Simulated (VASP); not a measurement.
# NbRu (F-43m) in VASP: notebook, part 2 of 2

VASP 6.6.1.

## 3. Relaxation of cell and atoms, PBEsol

This run uses another cell than the first one, of 18.50 Å³/atom.

Contents of INCAR:

```
PREC = Accurate
ENCUT = 500
EDIFF = 1E-7
ISMEAR = 0
SIGMA = 0.1
LREAL = F
LASPH = T
NELM = 120
ALGO = Normal
ISIF = 3
LWAVE = F
LCHARG = F
GGA = PS
IBRION = 2
NSW = 80
EDIFFG = -0.03
GGA_COMPAT = F
NELMIN = 4
```

Contents of KPOINTS:

```
Automatic mesh
0
Gamma
  8 8 8
```

Contents of POSCAR:

```
NbRu
1.0
    0.0000000000      2.6450000000      2.6450000000
    2.6450000000      0.0000000000      2.6450000000
    2.6450000000      2.6450000000      0.0000000000
Nb Ru
1 1
Direct
    0.0000000000      0.0000000000      0.0000000000
    0.2500000000      0.2500000000      0.2500000000
```

Potentials or basis: VASP PAW PBE potentials, release 64 (Nb_sv, Ru_pv).

Launch:

```
cat potpaw_PBE.64/Nb_sv/POTCAR potpaw_PBE.64/Ru_pv/POTCAR > POTCAR
mpirun -np 1 vasp_std > vasp.out
```

OUTCAR:

```text
PREC = Accurate
   ENCUT = 500
   EDIFF = 1E-7
   ISMEAR = 0
   LREAL = F
   LASPH = T
   NELM = 120
   ISIF = 3
   GGA = PS
   IBRION = 2
   NSW = 80
   EDIFFG = -0.03
   NELMIN = 4

 ion  position               nearest neighbor table
   1  0.000  0.000  0.000-   2 2.29   2 2.29   2 2.29   2 2.29
   2  0.250  0.250  0.250-   1 2.29   1 2.29   1 2.29   1 2.29

  LATTYP: Found a face centered cubic cell.
 ALAT       =     5.2900000000

  Lattice vectors:

 A1 = (   0.0000000000,   2.6450000000,   2.6450000000)
 A2 = (   2.6450000000,   0.0000000000,   2.6450000000)
 A3 = (   2.6450000000,   2.6450000000,   0.0000000000)

Analysis of symmetry for initial positions (statically):
=====================================================================
 Subroutine PRICEL returns:
 Original cell was already a primitive cell.

 Routine SETGRP: Setting up the symmetry group for a
 face centered cubic supercell.

 Subroutine GETGRP returns: Found 24 space group operations
 (whereof 24 operations were pure point group operations)
 out of a pool of 48 trial point group operations.

The static configuration has the point symmetry T_d .

Analysis of symmetry for dynamics (positions and initial velocities):
=====================================================================
 Subroutine PRICEL returns:
 Original cell was already a primitive cell.

 Routine SETGRP: Setting up the symmetry group for a
 face centered cubic supercell.

 Subroutine GETGRP returns: Found 24 space group operations
 (whereof 24 operations were pure point group operations)
 out of a pool of 48 trial point group operations.

The dynamic configuration has the point symmetry T_d .

 Subroutine INISYM returns: Found 24 space group operations
 (whereof 24 operations are pure point group operations),
 and found     1 'primitive' translations

----------------------------------------------------------------------------------------

                                     Primitive cell

  volume of cell :      37.0090

  direct lattice vectors                    reciprocal lattice vectors
     0.000000000  2.645000000  2.645000000    -0.189035917  0.189035917  0.189035917
     2.645000000  0.000000000  2.645000000     0.189035917 -0.189035917  0.189035917
     2.645000000  2.645000000  0.000000000     0.189035917  0.189035917 -0.189035917

  length of vectors
     3.740594872  3.740594872  3.740594872     0.327419812  0.327419812  0.327419812

  position of ions in fractional coordinates (direct lattice)
     0.000000000  0.000000000  0.000000000
     0.250000000  0.250000000  0.250000000

  ion indices of the primitive-cell ions
   primitive index   ion index
                 1           1
                 2           2

----------------------------------------------------------------------------------------

 KPOINTS: Automatic mesh

Automatic generation of k-mesh.
 Grid dimensions read from file:
 generate k-points for:    8    8    8

 Generating k-lattice:

  Cartesian coordinates                     Fractional coordinates (reciprocal lattice)
    -0.023629490  0.023629490  0.023629490     0.125000000  0.000000000  0.000000000
     0.023629490 -0.023629490  0.023629490     0.000000000  0.125000000  0.000000000
     0.023629490  0.023629490 -0.023629490     0.000000000  0.000000000  0.125000000

  Length of vectors
     0.040927477  0.040927477  0.040927477

  Shift w.r.t. Gamma in fractional coordinates (k-lattice)
     0.000000000  0.000000000  0.000000000

 Subroutine IBZKPT returns following result:
 ===========================================

 Found     29 irreducible k-points:

 Following reciprocal coordinates:
            Coordinates               Weight
  0.000000  0.000000  0.000000      1.000000
  0.125000  0.000000  0.000000      8.000000
  0.250000  0.000000  0.000000      8.000000
  0.375000  0.000000  0.000000      8.000000
  0.500000  0.000000  0.000000      4.000000
  0.125000  0.125000  0.000000      6.000000
[... 16 lines left out ...]
  0.500000  0.250000  0.125000     48.000000
 -0.375000  0.250000  0.125000     24.000000
 [... further k-points ...]
   k-points           NKPTS =     29   k-points in BZ     NKDIM =     29   number of bands    NBANDS=     17
   number of dos      NEDOS =    301   number of ions     NIONS =      2
   total plane-waves  NPLWV =  21952
   dimension x,y,z NGX =    28 NGY =   28 NGZ =   28
   dimension x,y,z NGXF=    56 NGYF=   56 NGZF=   56
   ions per type =               1   1
   NGX,Y,Z   is equivalent  to a cutoff of  12.44, 12.44, 12.44 a.u.
   NGXF,Y,Z  is equivalent  to a cutoff of  24.89, 24.89, 24.89 a.u.
 SYSTEM =  unknown system
   PREC   = accura    normal or accurate (medium, high low for compatibility)
   ISTART =      0    job   : 0-new  1-cont  2-samecut
   ICHARG =      2    charge: 1-file 2-atom 10-const
   ISPIN  =      1    spin polarized calculation?
   LNONCOLLINEAR =      F non collinear calculations
   LSORBIT =      F    spin-orbit coupling
   LASPH  =      T    aspherical Exc in radial PAW
   ENCUT  =  500.0 eV  36.75 Ry    6.06 a.u.   6.82  6.82  6.82*2*pi/ulx,y,z
   NELM   =    120;   NELMIN=  4; NELMDL= -5     # of ELM steps
   EDIFF  = 0.1E-06   stopping-criterion for ELM
   LREAL  =      F    real-space projection
   EDIFFG = -.3E-01   stopping-criterion for IOM
   NSW    =     80    number of steps for IOM
   IBRION =      2    ionic relax: 0-MD 1-quasi-New 2-CG
   NFREE  =      1    steps in history (QN), initial steepest desc. (CG)
   ISIF   =      3    stress and relaxation
   ISYM   =      2    0-nonsym 1-usesym 2-fastsym
   POTIM  = 0.5000    time-step for ionic-motion
   TEBEG  =    0.0;   TEEND  =   0.0 temperature during run
   PSTRESS=    0.0 pullay stress
   NELECT =      27.0000    total number of electrons
   NUPDOWN=      -1.0000    fix difference up-down
   EMIN   =  10.00;   EMAX   =-10.00  energy-range for DOS
   EFERMI =   0.00;   METHOD = LEGACY
   ISMEAR =     0;   SIGMA  =   0.10  broadening in eV -4-tet -1-fermi 0-gaus
   EFERMI_NEDOS =   21; number of points for ismear=-14 and -15
   IALGO  =     38    algorithm
   IMIX   =      4    mixing-type and parameters
     AMIX     =   0.40;   BMIX     =  1.00
     AMIX_MAG =   1.60;   BMIX_MAG =  1.00
  volume/ion in A,a.u.               =      18.50       124.87
  Fermi-wavevector in a.u.,A,eV,Ry     =   1.473761  2.785005 29.551469  2.171972
  Thomas-Fermi vector in A             =   2.588615
   LORBIT       =      0    0 simple, 1 ext, 2 COOP (PROOUT), +10 PAW based schemes
   GGA     = PS    functional components
   LHFCALC =     F    Hartree Fock is set to
   AEXX    =    0.0000 exact exchange contribution
   IVDW    =     0    specifies the selected vdW correction
   LEPSILON=     F    determine dielectric tensor
   LRPA    =     F    only Hartree local field effects (RPA)
 conjugate gradient relaxation of ions
 non-spin polarized calculation
 Gauss-broadening in eV      SIGMA  =   0.10
  energy-cutoff  :      500.00
  volume of cell :       37.01
 maximum number of plane-waves:       960
   NGX = 13   NGY = 13   NGZ = 13

--------------------------------------- Ionic step        1  -------------------------------------------

 number of electron      27.0000005 magnetization

 Free energy of the ion-electron system (eV)
  ---------------------------------------------------
  ext. energy  EPLUGINS =         0.00000000
  ---------------------------------------------------
  free energy    TOTEN  =       -17.64901547 eV

  energy without entropy =      -17.63389578  energy(sigma->0) =      -17.64145563

------------------------ aborting loop because EDIFF is reached ----------------------------------------

  FORCE on cell =-STRESS in cart. coord.  units (eV):
  Direction    XX          YY          ZZ          XY          YZ          ZX
  --------------------------------------------------------------------------------------
  -------------------------------------------------------------------------------------
  Total        8.2707944      8.2707944      8.2707944     -0.0000000     -0.0000000      0.0000000
  in kB      358.0558564    358.0558564    358.0558564     -0.0000000     -0.0000000      0.0000000
  external PRESSURE =     358.0558564 kB  Pullay stress =       0.0000000 kB
[... 23 lines left out ...]
--------------------------------------- Ionic step        2  -------------------------------------------

 number of electron      26.9999995 magnetization

 E-fermi :   3.5978     XC(G=0):  -9.3880

 val. band max:        3.5625905104   @ k =  -0.3750   0.3750   0.1250
 cond. band min:       3.6040723202   @ k =   0.5000   0.2500   0.1250
 fundamental gap:      0.0414818098
 Fermi energy:         3.5978339184

 k-point     1 :       0.0000    0.0000    0.0000
  band No.  band energies     occupation
      1     -51.6170      2.00000
      2     -37.9832      2.00000
      3     -37.9832      2.00000
      4     -37.9832      2.00000
      5     -27.6294      2.00000
      6     -27.6294      2.00000
[... 578 lines left out ...]
--------------------------------------- Ionic step        5  -------------------------------------------

 number of electron      26.9999998 magnetization

 Free energy of the ion-electron system (eV)
  ---------------------------------------------------
  ext. energy  EPLUGINS =         0.00000000
  ---------------------------------------------------
  free energy    TOTEN  =       -18.38295145 eV

  energy without entropy =      -18.36008025  energy(sigma->0) =      -18.37151585

 E-fermi :   7.0520     XC(G=0): -11.0635

 val. band max:        7.0308314467   @ k =   0.5000   0.2500   0.0000
 cond. band min:       7.0539250626   @ k =   0.5000   0.2500   0.1250
 fundamental gap:      0.0230936159
 Fermi energy:         7.0520213962

 k-point     1 :       0.0000    0.0000    0.0000
  band No.  band energies     occupation
      1     -47.6250      2.00000
      2     -34.8250      2.00000
      3     -34.8250      2.00000
      4     -34.8250      2.00000
      5     -23.7387      2.00000
      6     -23.7387      2.00000
[... 500 lines left out ...]
  FREE ENERGIE OF THE ION-ELECTRON SYSTEM (eV)
  ---------------------------------------------------
  free  energy   TOTEN  =       -18.3829514481 eV

  energy  without entropy=      -18.3600802457  energy(sigma->0) =      -18.37151585

 reached required accuracy - stopping structural energy minimisation
```

CONTCAR:

```text
NbRu
   1.00000000000000
    -0.0000000000000000    2.8172554571790953    2.8172554571790953
     2.8172554571790953   -0.0000000000000000    2.8172554571790953
     2.8172554571790953    2.8172554571790953    0.0000000000000000
  Nb              Ru
     1     1
Direct
     0.0000000000000000    0.0000000000000000    0.0000000000000000
     0.2500000000000000    0.2500000000000000    0.2500000000000000

  0.00000000E+00  0.00000000E+00  0.00000000E+00
  0.00000000E+00  0.00000000E+00  0.00000000E+00
```

It took 50 s on 1 thread of Intel Xeon 6975P-C (Granite Rapids), shared host; peak memory 0.17 GiB.

What came out:

```yaml
Free_energy: -18.3830 eV
Relaxed_volume: 22.36 Å³/atom
Relaxed_cell: a = 3.984 Å, b = 3.984 Å, c = 3.984 Å, α = 60.00°, β = 60.00°, γ = 60.00°
Space_group_after_relaxing_to_0.1_Å: F-43m (No. 216)
Pressure_after_relaxing: 0.0 GPa
Band_gap_on_the_k_mesh: zero (an odd number of electrons rules out a gap without spin polarisation)
```

Final structure:
```cif
data_structure
_symmetry_space_group_name_H-M 'P 1'
_symmetry_Int_Tables_number 1
_cell_length_a 3.9842
_cell_length_b 3.9842
_cell_length_c 3.9842
_cell_angle_alpha 60.000
_cell_angle_beta 60.000
_cell_angle_gamma 60.000
_cell_volume 44.72
loop_
_atom_site_label
_atom_site_type_symbol
_atom_site_fract_x
_atom_site_fract_y
_atom_site_fract_z
_atom_site_occupancy
Nb1 Nb 0.00000 0.00000 0.00000 1
Ru1 Ru 0.25000 0.25000 0.25000 1
```

Caveat: the volume moved by over 15 % at a fixed basis, so the end points are rough; the PAW data sets were made with another functional, which shifts forces and pressure a little.

The gap in the log of VASP goes by the Fermi energy; the results here count the filled bands.